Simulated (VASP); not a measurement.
Here is the system:

```xyz
2
Lattice="0.0000 1.9897 1.9897 1.9897 0.0000 1.9897 1.9897 1.9897 0.0000" Properties=species:S:1:pos:R:3 pbc="T T T"
Li     0.0000     0.0000     0.0000
F      1.9897     1.9897     1.9897
```

The numbers are results of r2SCAN meta-GGA, VASP's PBE PAW potentials (set 64) (plane waves; VASP), not measurements. Run with 600 eV cut-off, 10×10×10 Γ-centred mesh, Gaussian smearing of 0.050 eV, potentials Li_sv F.

Stress in GPa, positive for a compressed cell; the cube axes lie along x, y and z, and the ions stay on their sites.

```json
[
 {"strain": "none", "σxx": "-0.33", "σyy": "-0.33", "σzz": "-0.33"},
 {"strain": "εxx = -1.0 %, εyy = -1.0 %, εzz = -1.0 %", "σxx": "2.32", "σyy": "2.32", "σzz": "2.32"},
 {"strain": "εxx = +1.0 %", "σxx": "-1.92", "σyy": "-0.86", "σzz": "-0.86"},
 {"strain": "εxx = +1.0 %, εyy = +1.0 %, εzz = +1.0 %", "σxx": "-2.82", "σyy": "-2.82", "σzz": "-2.82"}
]
```

Fit C11 and C12 to these rows, and predict the stress for εyy = +4.0 %.

Least squares on Δσ_i = −C11 ε_i − C12 (ε_j + ε_k) over all components shown gives C11 = 156 GPa and C12 = 50 GPa, and so σxx, σyy, σzz = -2.35, -6.59, -2.35 GPa. The run gave -2.14, -5.01, -2.14 GPa; the difference holds the non-linear terms and numerical noise.

Left out are shears, moved atoms, failed runs and, from the fit, strains over 2.5 %.

The compound is LiF in the rock salt structure.
